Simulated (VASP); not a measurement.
These are PBEsol GGA, VASP's PBE PAW potentials (set 64) (plane waves; VASP) values and carry that method's errors.

The input files of a VASP run:

### INCAR
```
ISIF = 3   ! ions, shape and volume
SIGMA = 0.05   ! width (eV)
EDIFF = 1E-6   ! SCF stop (eV)
ALGO = Normal   ! blocked Davidson
MAGMOM = 4.5 -4.5 -0.0 0.0 0.0 -0.0
LCHARG = F
LORBIT = 10
LASPH = T
LREAL = F   ! projection in real space or not
GGA = PS   ! PBEsol
PREC = Accurate
PSTRESS = 300
LMAXMIX = 4   ! l cut-off of mixed one-centre charges
ISPIN = 2
LWAVE = F
ISMEAR = 0
NSW = 40   ! most ionic steps
SYSTEM = MnF2
IBRION = 2   ! conjugate gradients
EDIFFG = -0.02
ENCUT = 620
NELM = 100
```

File KPOINTS:
```
Automatic mesh
0
Gamma
5 5 7
0 0 0
```

**POSCAR**
```
MnF2
1.0
  4.5604198242   0.0000000000   0.0000000000
  0.0000000000   4.5604198242   0.0000000000
  0.0000000000   0.0000000000   3.1914339981
Mn F
2 4
direct
  0.0000000000   0.0000000000   1.0000000000
  0.5000000000   0.5000000000   0.5000000000
  0.3032537949   0.3032537949   0.0000000000
  0.8032537949   0.1967462051   0.5000000000
  0.1967462051   0.8032537949   0.5000000000
  0.6967462051   0.6967462051   1.0000000000
```

POTCAR, in this order: Mn_pv F (PBE.64 set). Program: vasp_std.

Energy and stress use the plane-wave basis of the starting cell.

Problem. Predict the energy per atom (σ→0), cell moment, volume per atom.

Solution. 
```json
{
  "energy per atom (σ→0)": "-6605 meV/atom",
  "cell_moment": "0.00 μB",
  "volume_per_atom": "10.49 Å³/atom"
}
```

File OSZICAR:
```
...
DAV:   1    -0.396331312288E+02    0.20732E-01   -0.47671E-01  3184   0.556E+00    0.589E-01
DAV:   2    -0.396294331626E+02    0.36981E-02   -0.16205E-02  3184   0.111E+00    0.363E-01
DAV:   3    -0.396289236558E+02    0.50951E-03   -0.16299E-03  3528   0.331E-01    0.177E-01
DAV:   4    -0.396287121102E+02    0.21155E-03   -0.17993E-04  3768   0.101E-01    0.796E-02
DAV:   5    -0.396286707603E+02    0.41350E-04   -0.97646E-05  3504   0.817E-02    0.289E-02
DAV:   6    -0.396286721899E+02   -0.14296E-05   -0.10887E-05  3456   0.269E-02    0.129E-02
DAV:   7    -0.396286725172E+02   -0.32731E-06   -0.57755E-07  1648   0.766E-03
  11 F= -.27841163E+02 E0= -.27841163E+02  d E =-.763329E-03  mag=     0.0000
```

The compound is MnF2 in the rutile structure. This run relaxes it under an external pressure of 30 GPa, where real MnF2 takes denser structures. F and E0 in the last line of OSZICAR include the pV term (enthalpy); the energy per atom asked for leaves it out, as the DAV lines do. Symmetry was kept, so distortions that lower it aren't found.
